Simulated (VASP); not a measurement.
Consider the following.

```yaml
crystal:
  lattice:
    - [-2.65600, 2.65600, 2.65600]
    - [2.65600, -2.65600, 2.65600]
    - [2.65600, 2.65600, -2.65600]
  atoms:
    - { symbol: Ge, position: [0.00000, 0.00000, 0.00000] }
    - { symbol: F, position: [0.00000, 0.63058, 0.00000] }
    - { symbol: F, position: [0.36942, 0.36942, 0.36942] }
    - { symbol: F, position: [0.63058, 0.00000, 0.00000] }
    - { symbol: F, position: [0.00000, 0.00000, 0.63058] }
```

The numbers are results of PBE GGA, VASP's PBE PAW potentials (set 64) (plane waves; VASP 6.6.1), not measurements. Settings: EDIFF = 1E-5, 520 eV cut-off, 5×5×5 Γ-centred mesh, Gaussian smearing of 0.050 eV, potentials Ge_d F.

Estimate the energy per atom (σ→0), pressure.

The energy per atom (σ→0) is -4654 meV/atom and the pressure comes out as 4.31 GPa.

Only differences to runs with the same potentials and settings are physical.

The structure comes from a computed database's GeF4 entry (I-43m); how it stands against other phases isn't given here. The cell was not relaxed at this level. The run is one of a series of settings (EDIFF = 1E-5 against the base run), some of them coarse on purpose.
